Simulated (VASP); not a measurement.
Output of a VASP run:

### OSZICAR
```
...
DAV:   6    -0.419681241962E+02    0.85793E-01   -0.54513E-01  3512   0.891E+00    0.209E+00
DAV:   7    -0.419698279105E+02   -0.17037E-02   -0.11917E-01  3600   0.496E+00    0.104E+00
DAV:   8    -0.419660348066E+02    0.37931E-02   -0.66640E-02  3952   0.354E+00    0.649E-01
DAV:   9    -0.419641796794E+02    0.18551E-02   -0.56746E-03  3336   0.108E+00    0.246E-01
DAV:  10    -0.419640003137E+02    0.17937E-03   -0.12806E-03  3308   0.401E-01    0.638E-02
DAV:  11    -0.419640110085E+02   -0.10695E-04   -0.24821E-04  2696   0.130E-01    0.316E-02
DAV:  12    -0.419640078818E+02    0.31267E-05   -0.23422E-05  2784   0.550E-02    0.174E-02
DAV:  13    -0.419640063021E+02    0.15797E-05   -0.11544E-05  3112   0.241E-02    0.148E-02
DAV:  14    -0.419640054460E+02    0.85611E-06   -0.46986E-06  2008   0.311E-02
   3 F= -.41964005E+02 E0= -.41837676E+02  d E =-.134849E+00  mag=    -0.0000
       N       E                     dE             d eps       ncg     rms          rms(c)
DAV:   1    -0.419653487288E+02   -0.13424E-02   -0.16684E-02  2648   0.134E+00    0.356E-01
DAV:   2    -0.419669918579E+02   -0.16431E-02   -0.21388E-02  2936   0.164E+00    0.455E-01
DAV:   3    -0.419640834779E+02    0.29084E-02   -0.81677E-03  2948   0.107E+00    0.648E-02
DAV:   4    -0.419642308554E+02   -0.14738E-03   -0.11851E-03  3746   0.446E-01    0.182E-01
DAV:   5    -0.419640753254E+02    0.15553E-03   -0.60063E-04  3294   0.373E-01    0.418E-02
DAV:   6    -0.419640674997E+02    0.78257E-05   -0.32784E-05  3344   0.435E-02    0.223E-02
DAV:   7    -0.419640669421E+02    0.55758E-06   -0.10456E-05  3132   0.281E-02    0.983E-03
DAV:   8    -0.419640664122E+02    0.52992E-06   -0.19494E-06  1252   0.206E-02
   4 F= -.41964066E+02 E0= -.41837878E+02  d E =-.134910E+00  mag=    -0.0000
       N       E                     dE             d eps       ncg     rms          rms(c)
DAV:   1    -0.419675380208E+02   -0.34711E-02   -0.46373E-02  2648   0.223E+00    0.597E-01
DAV:   2    -0.419721271690E+02   -0.45891E-02   -0.60146E-02  2936   0.274E+00    0.762E-01
DAV:   3    -0.419640035553E+02    0.81236E-02   -0.23380E-02  3004   0.179E+00    0.130E-01
DAV:   4    -0.419648765827E+02   -0.87303E-03   -0.56480E-03  3612   0.106E+00    0.422E-01
DAV:   5    -0.419639419731E+02    0.93461E-03   -0.33590E-03  3620   0.912E-01    0.664E-02
DAV:   6    -0.419639312384E+02    0.10735E-04   -0.11994E-04  3212   0.818E-02    0.378E-02
DAV:   7    -0.419639314094E+02   -0.17100E-06   -0.38280E-05  3772   0.578E-02    0.185E-02
DAV:   8    -0.419639294502E+02    0.19592E-05   -0.87771E-06  2948   0.410E-02    0.535E-03
DAV:   9    -0.419639295341E+02   -0.83855E-07   -0.98348E-07  1216   0.127E-02
   5 F= -.41963930E+02 E0= -.41838031E+02  d E =-.134773E+00  mag=    -0.0000
       N       E                     dE             d eps       ncg     rms          rms(c)
DAV:   1    -0.419639487717E+02   -0.19322E-04   -0.39147E-03  2432   0.301E-01    0.959E-03
DAV:   2    -0.419639529734E+02   -0.42016E-05   -0.51905E-05  2568   0.674E-02    0.109E-02
DAV:   3    -0.419639532489E+02   -0.27551E-06   -0.99518E-06  2400   0.464E-02
   6 F= -.41963953E+02 E0= -.41838063E+02  d E =-.237148E-04  mag=    -0.0000
       N       E                     dE             d eps       ncg     rms          rms(c)
DAV:   1    -0.419639530797E+02   -0.10631E-06   -0.14704E-04  2432   0.688E-02    0.716E-03
DAV:   2    -0.419639538457E+02   -0.76608E-06   -0.76875E-06  2216   0.402E-02
   7 F= -.41963954E+02 E0= -.41838044E+02  d E =-.243117E-04  mag=    -0.0000
```

### OUTCAR
```
------------------------ aborting loop because EDIFF is reached ----------------------------------------
  FORCE on cell =-STRESS in cart. coord.  units (eV):
  Direction    XX          YY          ZZ          XY          YZ          ZX
  --------------------------------------------------------------------------------------
  Total        0.0597456      0.0597456      0.0597456      0.0000000      0.0000000      0.0000000
  in kB        1.3317106      1.3317106      1.3317106      0.0000000      0.0000000      0.0000000
  external PRESSURE =       1.3317106 kB  Pullay stress =       0.0000000 kB
  volume of cell :       71.88
      direct lattice vectors                 reciprocal lattice vectors
     0.000000000  3.300087978  3.300087978    -0.151511112  0.151511112  0.151511112
     3.300087978  0.000000000  3.300087978     0.151511112 -0.151511112  0.151511112
     3.300087978  3.300087978  0.000000000     0.151511112  0.151511112 -0.151511112
 POSITION                                       TOTAL-FORCE (eV/Angst)
 -----------------------------------------------------------------------------------
      0.00000      0.00000      0.00000         0.000000      0.000000      0.000000
      1.65004      1.65004      1.65004        -0.000000      0.000000      0.000000
      4.11860      4.11860      4.11860        -0.000803     -0.000803     -0.000803
      4.11860      2.48158      2.48158        -0.000803      0.000803      0.000803
      2.48158      2.48158      4.11860         0.000803      0.000803     -0.000803
      2.48158      4.11860      2.48158         0.000803     -0.000803      0.000803
 -----------------------------------------------------------------------------------
    total drift:                                0.000003      0.000003      0.000004
  FREE ENERGIE OF THE ION-ELECTRON SYSTEM (eV)
  ---------------------------------------------------
  free  energy   TOTEN  =       -41.9639538457 eV

  energy  without entropy=      -41.7121348202  energy(sigma->0) =      -41.83804433

 total charge

# of ion       s       p       d       tot
------------------------------------------
    1        2.207   5.998   1.607   9.811
    2        0.452   0.379   8.330   9.161
    3        0.575   0.570   8.362   9.507
    4        0.575   0.570   8.362   9.507
    5        0.575   0.570   8.362   9.507
    6        0.575   0.570   8.362   9.507
--------------------------------------------------
tot          4.958   8.657  43.386  57.001

 magnetization (x)

# of ion       s       p       d       tot
------------------------------------------
    1        0.000  -0.000   0.000   0.000
    2       -0.000   0.000  -0.000  -0.000
    3        0.000   0.000  -0.000  -0.000
    4        0.000   0.000  -0.000  -0.000
    5        0.000   0.000  -0.000  -0.000
    6        0.000   0.000  -0.000  -0.000
--------------------------------------------------
tot          0.000   0.000  -0.000  -0.000

 reached required accuracy - stopping structural energy minimisation
```
(Selected blocks of OUTCAR.)

### POSCAR
```
ZrNi5
1
    0.0000000000     3.2460430000     3.2460430000
    3.2460430000     0.0000000000     3.2460430000
    3.2460430000     3.2460430000     0.0000000000
Zr Ni
1 5
Direct
  0.0000000000   0.0000000000   0.0000000000
  0.2500000000   0.2500000000   0.2500000000
  0.6234700000   0.6234700000   0.6234700000
  0.1295900000   0.6234700000   0.6234700000
  0.6234700000   0.6234700000   0.1295900000
  0.6234700000   0.1295900000   0.6234700000
```

### Question
Write an INCAR and KPOINTS that could have produced this output.

### Answer
This is not unique; one that fits is the input of the run itself, PBEsol GGA, plane waves, VASP's PBE PAW potentials (set 64).

### KPOINTS
```
Regular mesh
0
gamma
  6 6 6
0 0 0
```

**INCAR**
```
ALGO = Normal
EDIFF = 1E-6
EDIFFG = -0.01
ENCUT = 300
GGA = PS
IBRION = 2
ISIF = 3
ISMEAR = 0
ISPIN = 2
LASPH = .TRUE.
LCHARG = .FALSE.
LMAXMIX = 4
LORBIT = 11
LREAL = .FALSE.
LWAVE = .FALSE.
NELM = 100
NSW = 50
PREC = Accurate
SIGMA = 0.272
SYSTEM = ZrNi5
```

POTCAR, in this order: Zr_sv Ni (PBE.64 set). Program: vasp_std. The INCAR's line for the spin-polarised start is left out here.

At this cut-off the stress carries a Pulay error, which pulls relaxed volumes low. Energy and stress use the plane-wave basis of the starting cell. The run has a spin-polarised start.

The structure comes from a computed database's ZrNi5 entry (F-43m); how it stands against other phases isn't given here. This run relaxes it. Symmetry was kept, so distortions that lower it aren't found. The run is one of a series of settings (EDIFFG = -0.01, IBRION = 2, ISIF = 3, NSW = 50 against the base run), some of them coarse on purpose.
